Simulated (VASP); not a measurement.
**SrS (relaxed from the rock salt structure, space group Fm-3m): computed properties**

Computed with PBEsol GGA, VASP's PBE PAW potentials (set 64) (plane waves; VASP).

```
Quantity                                                                                                              Value
---------------------------------------------  ----------------------------------------------------------------------------
space group                                                                                                     Fm-3m (225)
cell                                           a = 5.9773 Å, b = 5.9773 Å, c = 5.9773 Å, α = 90.00°, β = 90.00°, γ = 90.00°
volume per atom                                                                                              26.69 Å^3/atom
band gap (over mesh and band path)                                                                                  2.28 eV
smallest direct gap (over mesh and band path)                                                                       2.76 eV
band-edge character                                                                                        indirect, Γ to X
density                                                                                                          3.72 g/cm³
```

Space group Fm-3m (No. 225); a = b = c = 5.9773 Å, α = β = γ = 90.00°

```
atom  site  symmetry       x       y       z
----  ----  --------  ------  ------  ------
Sr      4a      m-3m  0.0000  0.0000  0.0000
S       4b      m-3m  0.5000  0.5000  0.5000
```
(The calculation used a cell of 2 atoms; values per cell refer to that cell.)

The structure was generated: SrS was put into the rock salt type (Fm-3m), which need not be its known phase. It was relaxed first, which changed the volume by -22 %. Symmetry was kept, so distortions that lower it aren't found.
